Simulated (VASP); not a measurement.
Calculation: PBE GGA, VASP's PBE PAW potentials (set 64) (plane waves; VASP).

The input files of a VASP run:

**INCAR**
```
! general
SYSTEM  = Pm
PREC    = Accurate
ENCUT   = 300
LREAL   = .FALSE.
LASPH   = .TRUE.

! electronic loop
EDIFF   = 1E-6
NELM    = 100
ALGO    = Normal
LMAXMIX = 6

! smearing
ISMEAR  = 0
SIGMA   = 0.272

! functional
GGA     = PE

! spin
ISPIN   = 2

! ions
ISIF    = 2

! output
LWAVE   = .FALSE.
LCHARG  = .FALSE.
LORBIT  = 11
```

### POSCAR
```
Pm
1.0
  3.7250730000   0.0000000000   0.0000000000
 -1.8625370000   3.2260080000   0.0000000000
  0.0000000000   0.0000000000  11.9560380000
Pm
4
Cartesian
  0.0000000000   0.0000000000   0.0000000000
  0.0000000000   0.0000000000   5.9780190000
 -0.0000021959   2.1506730753   2.9890095000
  1.8625381959   1.0753349247   8.9670285000
```

KPOINTS:
```
K-points
0
Gamma
  9 9 3
0 0 0
```

POTCAR, in this order: Pm (PBE.64 set). Program: vasp_std. The INCAR's line for the spin-polarised start is left out here.

The resulting files:

**OSZICAR**
```
...
DAV:  12    -0.309422520730E+02   -0.58618E+00   -0.61920E+00  7976   0.103E+01    0.130E+01
DAV:  13    -0.307831137320E+02    0.15914E+00   -0.14746E+00  7632   0.558E+00    0.908E+00
DAV:  14    -0.307697589183E+02    0.13355E-01   -0.74805E-01  7752   0.275E+00    0.578E+00
DAV:  15    -0.308433445125E+02   -0.73586E-01   -0.63013E-01  7376   0.253E+00    0.248E+00
DAV:  16    -0.309247160180E+02   -0.81372E-01   -0.42169E-01  7856   0.201E+00    0.193E+00
DAV:  17    -0.310286716708E+02   -0.10396E+00   -0.20300E-01  7008   0.177E+00    0.211E+00
DAV:  18    -0.310472669593E+02   -0.18595E-01   -0.20745E-01  7536   0.172E+00    0.154E+00
DAV:  19    -0.310662622345E+02   -0.18995E-01   -0.10121E-01  7892   0.112E+00    0.163E+00
DAV:  20    -0.310718032663E+02   -0.55410E-02   -0.45802E-02  7624   0.706E-01    0.923E-01
DAV:  21    -0.310799153715E+02   -0.81121E-02   -0.41509E-02  7380   0.553E-01    0.996E-01
DAV:  22    -0.310834826136E+02   -0.35672E-02   -0.32185E-02  7672   0.612E-01    0.931E-01
DAV:  23    -0.310850028350E+02   -0.15202E-02   -0.21722E-02  7104   0.414E-01    0.180E-01
DAV:  24    -0.310869377111E+02   -0.19349E-02   -0.15233E-02  8256   0.290E-01    0.401E-01
DAV:  25    -0.310881368932E+02   -0.11992E-02   -0.11282E-02  7756   0.197E-01    0.335E-01
DAV:  26    -0.310889576487E+02   -0.82076E-03   -0.10125E-02  7368   0.199E-01    0.957E-02
DAV:  27    -0.310898857039E+02   -0.92806E-03   -0.85905E-03  7880   0.146E-01    0.849E-02
DAV:  28    -0.310907137713E+02   -0.82807E-03   -0.74601E-03  7600   0.130E-01    0.122E-01
DAV:  29    -0.310913736582E+02   -0.65989E-03   -0.62126E-03  6544   0.942E-02    0.105E-01
DAV:  30    -0.310912338443E+02    0.13981E-03   -0.79272E-03  7224   0.235E-01    0.115E-01
DAV:  31    -0.310916686770E+02   -0.43483E-03   -0.70034E-03  7616   0.154E-01    0.155E-01
DAV:  32    -0.310920368200E+02   -0.36814E-03   -0.70561E-03  7560   0.168E-01    0.133E-01
DAV:  33    -0.310929855093E+02   -0.94869E-03   -0.54375E-03  6552   0.978E-02    0.137E-01
DAV:  34    -0.310934360090E+02   -0.45050E-03   -0.74482E-03  7088   0.300E-01    0.150E-01
DAV:  35    -0.310941494446E+02   -0.71344E-03   -0.48140E-03  7608   0.130E-01    0.153E-01
DAV:  36    -0.310930661489E+02    0.10833E-02   -0.13595E-02  7040   0.456E-01    0.246E-01
DAV:  37    -0.310950382795E+02   -0.19721E-02   -0.63280E-03  6948   0.202E-01    0.258E-01
DAV:  38    -0.310951722923E+02   -0.13401E-03   -0.38324E-03  7416   0.134E-01    0.325E-01
DAV:  39    -0.310956301558E+02   -0.45786E-03   -0.33203E-03  7536   0.123E-01    0.359E-01
DAV:  40    -0.310955515767E+02    0.78579E-04   -0.85121E-03  7512   0.308E-01    0.226E-01
DAV:  41    -0.310957714529E+02   -0.21988E-03   -0.18382E-02  7480   0.438E-01    0.261E-01
DAV:  42    -0.310983227620E+02   -0.25513E-02   -0.87255E-03  6512   0.183E-01    0.249E-01
DAV:  43    -0.310986283577E+02   -0.30560E-03   -0.54820E-03  6872   0.982E-02    0.306E-01
DAV:  44    -0.310992642148E+02   -0.63586E-03   -0.55094E-03  6832   0.896E-02    0.293E-01
DAV:  45    -0.310996086591E+02   -0.34444E-03   -0.48512E-03  5936   0.547E-02    0.331E-01
DAV:  46    -0.310999819343E+02   -0.37328E-03   -0.43715E-03  6056   0.588E-02    0.355E-01
DAV:  47    -0.311002265517E+02   -0.24462E-03   -0.39987E-03  5440   0.484E-02    0.383E-01
DAV:  48    -0.311002385157E+02   -0.11964E-04   -0.37664E-03  6392   0.607E-02    0.405E-01
DAV:  49    -0.311004573102E+02   -0.21879E-03   -0.36046E-03  5216   0.422E-02    0.435E-01
DAV:  50    -0.311004751637E+02   -0.17853E-04   -0.30361E-03  6160   0.509E-02    0.465E-01
DAV:  51    -0.311000578635E+02    0.41730E-03   -0.29661E-03  7376   0.775E-02    0.491E-01
DAV:  52    -0.311001279520E+02   -0.70089E-04   -0.23572E-03  5848   0.429E-02    0.507E-01
DAV:  53    -0.311004044218E+02   -0.27647E-03   -0.19806E-03  5080   0.350E-02    0.511E-01
DAV:  54    -0.311005952750E+02   -0.19085E-03   -0.24660E-03  7256   0.606E-02    0.484E-01
DAV:  55    -0.311006997543E+02   -0.10448E-03   -0.21937E-03  5352   0.345E-02    0.491E-01
DAV:  56    -0.310993512997E+02    0.13485E-02   -0.20399E-03  7416   0.114E-01    0.536E-01
DAV:  57    -0.310997649802E+02   -0.41368E-03   -0.13494E-03  5688   0.336E-02    0.545E-01
DAV:  58    -0.310992156996E+02    0.54928E-03   -0.11509E-03  6496   0.601E-02    0.532E-01
DAV:  59    -0.310996799070E+02   -0.46421E-03   -0.99651E-04  5604   0.332E-02    0.532E-01
DAV:  60    -0.310997276851E+02   -0.47778E-04   -0.78195E-04  4280   0.230E-02    0.535E-01
DAV:  61    -0.310983218219E+02    0.14059E-02   -0.95949E-04  7072   0.956E-02    0.542E-01
DAV:  62    -0.310993969993E+02   -0.10752E-02   -0.74465E-04  6376   0.571E-02    0.537E-01
DAV:  63    -0.310996883999E+02   -0.29140E-03   -0.62460E-04  5864   0.374E-02    0.533E-01
DAV:  64    -0.310996147420E+02    0.73658E-04   -0.53041E-04  5280   0.232E-02    0.539E-01
DAV:  65    -0.310996165741E+02   -0.18322E-05   -0.57641E-04  4736   0.248E-02    0.524E-01
DAV:  66    -0.310991757945E+02    0.44078E-03   -0.62779E-04  5856   0.395E-02    0.552E-01
DAV:  67    -0.310988755222E+02    0.30027E-03   -0.54348E-04  5744   0.321E-02    0.558E-01
DAV:  68    -0.310989557433E+02   -0.80221E-04   -0.39463E-04  4688   0.193E-02    0.562E-01
DAV:  69    -0.310993872012E+02   -0.43146E-03   -0.40664E-04  5680   0.332E-02    0.558E-01
DAV:  70    -0.310992761158E+02    0.11109E-03   -0.35677E-04  4472   0.161E-02    0.561E-01
DAV:  71    -0.310990203304E+02    0.25579E-03   -0.34923E-04  5040   0.223E-02    0.563E-01
DAV:  72    -0.310993252378E+02   -0.30491E-03   -0.43082E-04  4824   0.246E-02    0.573E-01
DAV:  73    -0.310974314993E+02    0.18937E-02   -0.72004E-04  7248   0.101E-01    0.580E-01
DAV:  74    -0.310962268297E+02    0.12047E-02   -0.68702E-04  7644   0.917E-02    0.588E-01
DAV:  75    -0.310942908879E+02    0.19359E-02   -0.10811E-03  7608   0.131E-01    0.599E-01
DAV:  76    -0.310934652710E+02    0.82562E-03   -0.10715E-03  7672   0.104E-01    0.617E-01
DAV:  77    -0.310929613168E+02    0.50395E-03   -0.11415E-03  7524   0.875E-02    0.616E-01
DAV:  78    -0.310924763768E+02    0.48494E-03   -0.14263E-03  7560   0.867E-02    0.606E-01
DAV:  79    -0.310923502831E+02    0.12609E-03   -0.14808E-03  7012   0.776E-02    0.587E-01
DAV:  80    -0.310934944752E+02   -0.11442E-02   -0.10344E-03  5752   0.582E-02    0.582E-01
DAV:  81    -0.310926950068E+02    0.79947E-03   -0.14042E-03  7584   0.732E-02    0.586E-01
DAV:  82    -0.310940003723E+02   -0.13054E-02   -0.11205E-03  6432   0.623E-02    0.571E-01
DAV:  83    -0.310950327541E+02   -0.10324E-02   -0.78664E-04  7472   0.681E-02    0.553E-01
DAV:  84    -0.310961000730E+02   -0.10673E-02   -0.72898E-04  7452   0.855E-02    0.528E-01
DAV:  85    -0.310963944639E+02   -0.29439E-03   -0.41399E-04  6904   0.473E-02    0.512E-01
DAV:  86    -0.310954622985E+02    0.93217E-03   -0.67431E-04  7300   0.853E-02    0.447E-01
DAV:  87    -0.310952857602E+02    0.17654E-03   -0.67274E-04  6752   0.545E-02    0.451E-01
DAV:  88    -0.310951687141E+02    0.11705E-03   -0.58823E-04  5976   0.454E-02    0.451E-01
DAV:  89    -0.310936034529E+02    0.15653E-02   -0.20303E-03  7280   0.143E-01    0.455E-01
DAV:  90    -0.310949281105E+02   -0.13247E-02   -0.11791E-03  6420   0.616E-02    0.430E-01
DAV:  91    -0.310951031815E+02   -0.17507E-03   -0.90152E-04  6168   0.415E-02    0.419E-01
DAV:  92    -0.310944560333E+02    0.64715E-03   -0.16020E-03  7400   0.937E-02    0.393E-01
DAV:  93    -0.310945056977E+02   -0.49664E-04   -0.16285E-03  6968   0.803E-02    0.370E-01
DAV:  94    -0.310941324370E+02    0.37326E-03   -0.20924E-03  7336   0.106E-01    0.355E-01
DAV:  95    -0.310945844430E+02   -0.45201E-03   -0.18852E-03  6680   0.744E-02    0.336E-01
DAV:  96    -0.310949683677E+02   -0.38392E-03   -0.16956E-03  5976   0.544E-02    0.324E-01
DAV:  97    -0.310957126881E+02   -0.74432E-03   -0.13619E-03  7192   0.622E-02    0.318E-01
DAV:  98    -0.310961961836E+02   -0.48350E-03   -0.11828E-03  6720   0.525E-02    0.311E-01
DAV:  99    -0.310966655888E+02   -0.46941E-03   -0.10679E-03  7272   0.615E-02    0.300E-01
DAV: 100    -0.310967161955E+02   -0.50607E-04   -0.78036E-04  5488   0.283E-02
   1 F= -.31096716E+02 E0= -.30752436E+02  d E =-.688560E+00  mag=    21.4168
```

**OUTCAR**
```
------------------------ aborting loop EDIFF was not reached (unconverged)  ----------------------------
  FORCE on cell =-STRESS in cart. coord.  units (eV):
  Direction    XX          YY          ZZ          XY          YZ          ZX
  --------------------------------------------------------------------------------------
  Total       -0.6035249     -0.6035250     -0.5921065      0.0000001     -0.0000000      0.0000000
  in kB       -6.7300495     -6.7300501     -6.6027206      0.0000010     -0.0000000      0.0000000
  external PRESSURE =      -6.6876068 kB  Pullay stress =       0.0000000 kB
  volume of cell :      143.68
      direct lattice vectors                 reciprocal lattice vectors
     3.725073000  0.000000000  0.000000000     0.268451115  0.154990358  0.000000000
    -1.862537000  3.226008000  0.000000000     0.000000000  0.309980632  0.000000000
     0.000000000  0.000000000 11.956038000     0.000000000  0.000000000  0.083639748
 POSITION                                       TOTAL-FORCE (eV/Angst)
 -----------------------------------------------------------------------------------
      0.00000      0.00000      0.00000         0.000000      0.000000     -0.000000
      0.00000      0.00000      5.97802         0.000000      0.000000     -0.000000
     -0.00000      2.15067      2.98901        -0.000000     -0.000000      0.000000
      1.86254      1.07533      8.96703         0.000000      0.000000      0.000000
 -----------------------------------------------------------------------------------
    total drift:                                0.000000      0.000000      0.000000
  FREE ENERGIE OF THE ION-ELECTRON SYSTEM (eV)
  ---------------------------------------------------
  free  energy   TOTEN  =       -31.0967161955 eV

  energy  without entropy=      -30.4081560104  energy(sigma->0) =      -30.75243610

 total charge

# of ion       s       p       d       f       tot
--------------------------------------------------
    1        2.039   5.529   0.468   4.410  12.447
    2        2.039   5.529   0.468   4.410  12.447
    3        2.040   5.531   0.464   4.396  12.431
    4        2.040   5.531   0.464   4.396  12.431
--------------------------------------------------
tot          8.157  22.122   1.865  17.612  49.756

 magnetization (x)

# of ion       s       p       d       f       tot
--------------------------------------------------
    1       -0.005   0.010   0.227   4.400   4.631
    2       -0.005   0.010   0.227   4.400   4.631
    3       -0.006   0.011   0.210   4.386   4.601
    4       -0.006   0.011   0.210   4.386   4.601
--------------------------------------------------
tot         -0.023   0.043   0.873  17.570  18.463
```
(Selected blocks of OUTCAR.)

**stdout**
```
...
 -----------------------------------------------------------------------------
|                                                                             |
|           W    W    AA    RRRRR   N    N  II  N    N   GGGG   !!!           |
|           W    W   A  A   R    R  NN   N  II  NN   N  G    G  !!!           |
|           W    W  A    A  R    R  N N  N  II  N N  N  G       !!!           |
|           W WW W  AAAAAA  RRRRR   N  N N  II  N  N N  G  GGG   !            |
|           WW  WW  A    A  R   R   N   NN  II  N   NN  G    G                |
|           W    W  A    A  R    R  N    N  II  N    N   GGGG   !!!           |
|                                                                             |
|     The electronic self-consistency was not achieved in the given           |
|     number of steps (NELM). The forces and other quantities evaluated       |
|     might not be reliable so examine the results carefully. If you find     |
|     spurious results, we suggest increasing NELM, if you were close to      |
|     convergence or switching to a different ALGO or adjusting the           |
|     density mixing parameters otherwise.                                    |
|                                                                             |
 -----------------------------------------------------------------------------

 -----------------------------------------------------------------------------
|                                                                             |
|           W    W    AA    RRRRR   N    N  II  N    N   GGGG   !!!           |
|           W    W   A  A   R    R  NN   N  II  NN   N  G    G  !!!           |
|           W    W  A    A  R    R  N N  N  II  N N  N  G       !!!           |
|           W WW W  AAAAAA  RRRRR   N  N N  II  N  N N  G  GGG   !            |
|           WW  WW  A    A  R   R   N   NN  II  N   NN  G    G                |
|           W    W  A    A  R    R  N    N  II  N    N   GGGG   !!!           |
|                                                                             |
|     Your highest band is occupied at some k-points! Unless you are          |
|     performing a calculation for an insulator or semiconductor, without     |
|     unoccupied bands, you have included TOO FEW BANDS!! Please increase     |
|     the parameter NBANDS in file INCAR to ensure that the highest band      |
|     is unoccupied at all k-points. It is always recommended to include      |
|     a few unoccupied bands to accelerate the convergence of                 |
|     molecular-dynamics runs (even for insulators or semiconductors),        |
|     since the presence of unoccupied bands improves wavefunction            |
|     prediction and helps to suppress 'band-crossings'.                      |
|                                                                             |
 -----------------------------------------------------------------------------

   1 F= -.31096716E+02 E0= -.30752436E+02  d E =-.688560E+00  mag=    21.4168
```

The run did not converge; its last values are not results.

At this cut-off the stress carries a Pulay error, which pulls relaxed volumes low. The run has a spin-polarised start.

The structure comes from a computed database's Pm entry; how it stands against other phases isn't given here. The cell was not relaxed at this level. VASP warned that the highest band is occupied, so more bands are needed.
